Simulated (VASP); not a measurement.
These are r2SCAN meta-GGA, VASP's PBE PAW potentials (set 64) (plane waves; VASP) values and carry that method's errors. For the first row: Run with 400 eV cut-off, 11×11×11 Γ-centred mesh, tetrahedra with Blöchl corrections, potentials In_d Sb.

```json
[
 {"system": "InSb (relaxed from the WC structure, space group P-6m2)", "energy (eV/atom)": "-24.0927"},
 {"system": "In (bct)", "energy (eV/atom)": "-22.5729"},
 {"system": "Sb (a7)", "energy (eV/atom)": "-25.6976"}
]
```

The references are the elements' solids at the same level; no temperature or zero-point terms are added.  Spin-orbit coupling is left out, which can shift such small energy differences somewhat for elements as heavy as these. The InSb cell is a hypothetical WC-type structure, not the zincblende ground state of the real compound.

Task: What is the formation energy per atom of InSb in this WC-type structure?

Result: The references average (1×(-22.5729) + 1×(-25.6976))/2 = -24.1352 eV, so the formation energy is -24.0927 − (-24.1352) = 0.043 eV/atom.
